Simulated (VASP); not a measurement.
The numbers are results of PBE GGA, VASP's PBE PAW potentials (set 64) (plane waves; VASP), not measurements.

VASP ran on this input.

### POSCAR
```
SnSe2
3.8726350
  0.4999999883  -0.8660254408   0.0000000000
  0.4999999883   0.8660254408   0.0000000000
  0.0000000000   0.0000000000   1.7805759569
Sn Se
1 2
Cart
  0.0000000000   0.0000000000   1.7805759569
  0.4999999883   0.2886757243   0.4118817575
  0.4999999883  -0.3144979357   1.3686941993
```

**INCAR**
```
# general
SYSTEM  = SnSe2
PREC    = Accurate
ENCUT   = 480
LREAL   = .False.
LASPH   = .True.

# electronic loop
EDIFF   = 1E-7
NELM    = 100
ALGO    = Normal
LMAXMIX = 4

# smearing
ISMEAR  = 0
SIGMA   = 0.05

# functional
GGA     = PE

# ions
ISIF    = 2

# output
LWAVE   = .False.
LCHARG  = .False.
```

**KPOINTS**
```
Automatic
0
G
  6 6 4
```

POTCAR, in this order: Sn_d Se (PBE.64 set). Program: vasp_std.

Output of the run:

### OSZICAR
```
       N       E                     dE             d eps       ncg     rms          rms(c)
DAV:   1     0.189363387838E+03    0.18936E+03   -0.11929E+04  1606   0.157E+03
DAV:   2     0.907829752497E+01   -0.18029E+03   -0.17725E+03  1734   0.364E+02
DAV:   3    -0.114410927580E+02   -0.20519E+02   -0.20032E+02  2030   0.119E+02
DAV:   4    -0.121093234751E+02   -0.66823E+00   -0.66751E+00  1920   0.226E+01
DAV:   5    -0.121246414859E+02   -0.15318E-01   -0.15316E-01  2509   0.358E+00    0.469E+00
DAV:   6    -0.118638719165E+02    0.26077E+00   -0.65775E-01  2372   0.872E+00    0.303E+00
DAV:   7    -0.118481780760E+02    0.15694E-01   -0.15776E-01  2013   0.276E+00    0.972E-01
DAV:   8    -0.118480812298E+02    0.96846E-04   -0.12997E-02  2036   0.113E+00    0.267E-01
DAV:   9    -0.118486445157E+02   -0.56329E-03   -0.14530E-03  1889   0.330E-01    0.819E-02
DAV:  10    -0.118486642165E+02   -0.19701E-04   -0.13068E-04  2320   0.906E-02    0.323E-02
DAV:  11    -0.118487014923E+02   -0.37276E-04   -0.60659E-05  1754   0.490E-02    0.997E-03
DAV:  12    -0.118487014950E+02   -0.26280E-08   -0.30333E-06  2234   0.138E-02    0.708E-03
DAV:  13    -0.118487026251E+02   -0.11301E-05   -0.27995E-06  1693   0.980E-03    0.168E-03
DAV:  14    -0.118487027450E+02   -0.11988E-06   -0.12408E-07  1783   0.249E-03    0.533E-04
DAV:  15    -0.118487027565E+02   -0.11530E-07   -0.52620E-08  1278   0.166E-03
   1 F= -.11848703E+02 E0= -.11848703E+02  d E =-.555307E-14
```

**OUTCAR**
```
------------------------ aborting loop because EDIFF is reached ----------------------------------------
  FORCE on cell =-STRESS in cart. coord.  units (eV):
  Direction    XX          YY          ZZ          XY          YZ          ZX
  --------------------------------------------------------------------------------------
  Total        0.0488048      0.1625883      0.0951726      0.0000000     -0.5237763      0.0000000
  in kB        0.8730973      2.9086338      1.7025966      0.0000000     -9.3701294      0.0000000
  external PRESSURE =       1.8281093 kB  Pullay stress =       0.0000000 kB
  volume of cell :       89.56
      direct lattice vectors                 reciprocal lattice vectors
     1.936317455 -3.353800433  0.000000000     0.258222121 -0.149084601  0.000000000
     1.936317455  3.353800433  0.000000000     0.258222121  0.149084601  0.000000000
     0.000000000  0.000000000  6.895520771     0.000000000  0.000000000  0.145021679
 POSITION                                       TOTAL-FORCE (eV/Angst)
 -----------------------------------------------------------------------------------
      0.00000      0.00000      0.00000         0.000000     -0.273775      0.049552
      1.93632      1.11794      1.59507         0.000000     -0.035416     -0.003529
      1.93632     -1.21794      5.30045         0.000000      0.309192     -0.046023
 -----------------------------------------------------------------------------------
    total drift:                               -0.000000     -0.000033      0.000011
  FREE ENERGIE OF THE ION-ELECTRON SYSTEM (eV)
  ---------------------------------------------------
  free  energy   TOTEN  =       -11.8487027565 eV

  energy  without entropy=      -11.8487027565  energy(sigma->0) =      -11.84870276
```
(Selected blocks of OUTCAR.)

File OUTCAR:
```
 val. band max:        2.7050263928   @ k =  -0.1667   0.1667   0.0000

 cond. band min:       3.3205442389   @ k =   0.5000   0.0000   0.5000


 Fermi energy:         2.9565959608

 k-point     1 :       0.0000    0.0000    0.0000
  band No.  band energies     occupation
      1     -18.4686      2.00000
      2     -18.4678      2.00000
      3     -18.4364      2.00000
      4     -18.4262      2.00000
      5     -18.4259      2.00000
      6     -10.7016      2.00000
      7      -9.3577      2.00000
      8      -3.0648      2.00000
      9       2.0191      2.00000
     10       2.2110      2.00000
     11       2.3088      2.00000
     12       2.5422      2.00000
     13       2.5568      2.00000
     14       3.7196      0.00000
     15       5.7361      0.00000
     16       7.0910      0.00000
     17       7.4200      0.00000

 k-point     2 :       0.1667    0.0000    0.0000
  band No.  band energies     occupation
      1     -18.4769      2.00000
      2     -18.4603      2.00000
      3     -18.4316      2.00000
      4     -18.4314      2.00000
      5     -18.4239      2.00000
      6     -10.4542      2.00000
      7      -9.2044      2.00000
      8      -3.1074      2.00000
      9       0.4935      2.00000
     10       1.3434      2.00000
     11       1.5396      2.00000
     12       2.2567      2.00000
     13       2.6419      2.00000
     14       4.7164      0.00000
     15       6.3443      0.00000
     16       7.3819      0.00000
     17       7.8047      0.00000

 k-point     3 :      -0.1667    0.1667    0.0000
  band No.  band energies     occupation
      1     -18.4780      2.00000
      2     -18.4601      2.00000
      3     -18.4366      2.00000
      4     -18.4248      2.00000
      5     -18.4247      2.00000
      6     -10.4538      2.00000
      7      -9.1934      2.00000
      8      -3.1322      2.00000
      9       0.3566      2.00000
     10       1.3665      2.00000
     11       1.5874      2.00000
...
```

Without a dispersion term in the relaxation, distances and binding between the weakly bound layers, chains or molecules are unreliable, and so is what depends on them. Unless said otherwise, spin-orbit coupling is left out, though it shifts the bands of the heavy elements here.

The compound is SnSe2 in the 1T layered structure. This cell was strained or had an atom moved on purpose.
